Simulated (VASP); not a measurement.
All values below come from PBEsol GGA, VASP's PBE PAW potentials (set 64) (plane waves; VASP).

Input for VASP

File KPOINTS:
```
Automatic mesh
0
Gamma
 16 16 16
```

**POSCAR**
```
PbTe
1
    0.0000000000     3.2206376899     3.2206376899
    3.2206376899     0.0000000000     3.2206376899
    3.2206376899     3.2206376899     0.0000000000
Te Pb
1 1
Direct
  0.5000000000   0.5000000000   0.5000000000
  0.0000000000   0.0000000000   0.0000000000
```

### INCAR
```
SYSTEM = PbTe
PREC = Accurate; ENCUT = 400; LREAL = .FALSE.
LASPH = .TRUE.; NBANDS = 42
EDIFF = 1E-7; NELM = 100; ALGO = Normal
LMAXMIX = 4
ISMEAR = 0; SIGMA = 0.01
GGA = PS
LWAVE = .FALSE.; LCHARG = .FALSE.; NEDOS = 1001
LOPTICS = .TRUE.; CSHIFT = 0.1
```

POTCAR, in this order: Te Pb_d (PBE.64 set). Program: vasp_std.

The resulting files:

OSZICAR:
```
       N       E                     dE             d eps       ncg     rms          rms(c)
DAV:   1     0.169426168192E+03    0.16943E+03   -0.60053E+03 12632   0.378E+02
DAV:   2     0.930735664241E+01   -0.16012E+03   -0.14470E+03 12932   0.150E+02
DAV:   3    -0.785882474841E+01   -0.17166E+02   -0.16880E+02 14700   0.476E+01
DAV:   4    -0.836245740927E+01   -0.50363E+00   -0.50300E+00 15232   0.811E+00
DAV:   5    -0.837584855378E+01   -0.13391E-01   -0.13389E-01 16072   0.139E+00    0.339E+00
DAV:   6    -0.826542540817E+01    0.11042E+00   -0.14040E-01 19394   0.149E+00    0.209E+00
DAV:   7    -0.825868879089E+01    0.67366E-02   -0.35413E-02 18216   0.515E-01    0.832E-01
DAV:   8    -0.825906746927E+01   -0.37868E-03   -0.37391E-03 16602   0.293E-01    0.903E-02
DAV:   9    -0.825909641880E+01   -0.28950E-04   -0.14520E-04 17824   0.407E-02    0.338E-02
DAV:  10    -0.825910884344E+01   -0.12425E-04   -0.20137E-05 17556   0.212E-02    0.198E-02
DAV:  11    -0.825910786946E+01    0.97399E-06   -0.40420E-06 18424   0.644E-03    0.398E-03
DAV:  12    -0.825910782901E+01    0.40448E-07   -0.42538E-07 14926   0.296E-03
   1 F= -.82591078E+01 E0= -.82591078E+01  d E =-.537939E-36
 imaginary and real dielectric function
```

OUTCAR:
```
------------------------ aborting loop because EDIFF is reached ----------------------------------------
  FORCE on cell =-STRESS in cart. coord.  units (eV):
  Direction    XX          YY          ZZ          XY          YZ          ZX
  --------------------------------------------------------------------------------------
  Total        0.0026416      0.0026416      0.0026416     -0.0000000      0.0000000     -0.0000000
  in kB        0.0633467      0.0633467      0.0633467     -0.0000000      0.0000000     -0.0000000
  external PRESSURE =       0.0633467 kB  Pullay stress =       0.0000000 kB
  volume of cell :       66.81
      direct lattice vectors                 reciprocal lattice vectors
     0.000000000  3.220637690  3.220637690    -0.155248758  0.155248758  0.155248758
     3.220637690  0.000000000  3.220637690     0.155248758 -0.155248758  0.155248758
     3.220637690  3.220637690  0.000000000     0.155248758  0.155248758 -0.155248758
  FREE ENERGIE OF THE ION-ELECTRON SYSTEM (eV)
  ---------------------------------------------------
  free  energy   TOTEN  =        -8.2591078290 eV

  energy  without entropy=       -8.2591078290  energy(sigma->0) =       -8.25910783

 plasma frequency squared (from intraband transitions) (eV^2)
  --------------------------------------------------------------------------------------
       0.000       0.000       0.000
       0.000       0.000      -0.000
       0.000       0.000       0.000

 plasma frequency squared (from interband transitions, int dw w eps(2)(w)) (eV^2)
  --------------------------------------------------------------------------------------
     340.552       0.000       0.000      -0.000       0.000      -0.000
       0.000       0.000     340.552       0.000      -0.000       0.000
       0.000       0.000      -0.000      -0.000     340.552       0.000
```
(Selected blocks of OUTCAR.)

The dielectric response may not be converged in the k-mesh; for small gaps it tends to come out too large.

The compound is PbTe in the rock salt structure. It was relaxed first.
